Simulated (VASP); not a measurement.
Level of theory: PBE GGA, VASP's PBE PAW potentials (set 64) (plane waves; VASP 6.6.1).

VASP input:

**POSCAR**
```
ZrN
1.0
  0.0000000000   2.2241265898   2.2241265898
  2.2241265898   0.0000000000   2.2241265898
  2.2241265898   2.2241265898   0.0000000000
Zr N
1 1
Cartesian
  0.0000000000   0.0000000000   0.0000000000
  2.2241265898   2.2241265898   2.2241265898
```

**KPOINTS**
```
Automatic mesh
0
Gamma
12 12 12
0 0 0
```

**INCAR**
```
SYSTEM = ZrN
PREC = Accurate
ENCUT = 600
EDIFF = 1E-7
NELM = 100
ALGO = Normal
LREAL = .FALSE.
LASPH = .TRUE.
ISMEAR = 1
SIGMA = 0.1
GGA = PE
LMAXMIX = 4
LWAVE = .FALSE.
LCHARG = .FALSE.
ISIF = 3
IBRION = 2
NSW = 40
EDIFFG = -0.01
PSTRESS = 300
```

POTCAR, in this order: Zr_sv N (PBE.64 set). Program: vasp_std.

The resulting files:

File OSZICAR:
```
       N       E                     dE             d eps       ncg     rms          rms(c)
DAV:   1     0.141072847505E+03    0.14107E+03   -0.10547E+04  1736   0.159E+03
DAV:   2    -0.162821220248E+02   -0.15735E+03   -0.14855E+03  2064   0.398E+02
DAV:   3    -0.233087747109E+02   -0.70267E+01   -0.69097E+01  2248   0.843E+01
DAV:   4    -0.236149796699E+02   -0.30620E+00   -0.30487E+00  2408   0.158E+01
DAV:   5    -0.236231717400E+02   -0.81921E-02   -0.81917E-02  2280   0.219E+00    0.270E+01
DAV:   6    -0.202268762305E+02    0.33963E+01   -0.16546E+01  2052   0.359E+01    0.113E+01
DAV:   7    -0.201964848811E+02    0.30391E-01   -0.98253E-01  2316   0.865E+00    0.794E+00
DAV:   8    -0.201902694171E+02    0.62155E-02   -0.16318E-01  2052   0.406E+00    0.142E+00
DAV:   9    -0.201830608483E+02    0.72086E-02   -0.48716E-02  2160   0.155E+00    0.466E-01
DAV:  10    -0.201830304249E+02    0.30423E-04   -0.29367E-03  1972   0.681E-01    0.231E-01
DAV:  11    -0.201830198506E+02    0.10574E-04   -0.23291E-04  2116   0.174E-01    0.320E-02
DAV:  12    -0.201830160685E+02    0.37821E-05   -0.46518E-06  2156   0.270E-02    0.691E-03
DAV:  13    -0.201830161189E+02   -0.50431E-07   -0.21750E-07  1652   0.568E-03
   1 F= -.16062808E+02 E0= -.16063039E+02  d E =-.160628E+02
```

### OUTCAR
```
------------------------ aborting loop because EDIFF is reached ----------------------------------------
  FORCE on cell =-STRESS in cart. coord.  units (eV):
  Direction    XX          YY          ZZ          XY          YZ          ZX
  --------------------------------------------------------------------------------------
  Total        4.1205359      4.1205359      4.1205359     -0.0000000      0.0000000     -0.0000000
  in kB      300.0238542    300.0238542    300.0238542     -0.0000000      0.0000000     -0.0000000
  external PRESSURE =       0.0238542 kB  Pullay stress =     300.0000000 kB
  volume of cell :       22.00
      direct lattice vectors                 reciprocal lattice vectors
     0.000000000  2.224126590  2.224126590    -0.224807348  0.224807348  0.224807348
     2.224126590  0.000000000  2.224126590     0.224807348 -0.224807348  0.224807348
     2.224126590  2.224126590  0.000000000     0.224807348  0.224807348 -0.224807348
  FREE ENERGIE OF THE ION-ELECTRON SYSTEM (eV)
  ---------------------------------------------------
  free  energy   TOTEN  =       -20.1830161189 eV

  energy  without entropy=      -20.1837096859  energy(sigma->0) =      -20.18324731
  enthalpy is  TOTEN    =       -16.0628078007 eV   P V=        4.1202083182

 reached required accuracy - stopping structural energy minimisation
```
(Selected blocks of OUTCAR.)

The compound is ZrN in the rock salt structure. It was relaxed first under an external pressure of 30 GPa. The electron count is odd and the run is not spin-polarised, which forces a metal.
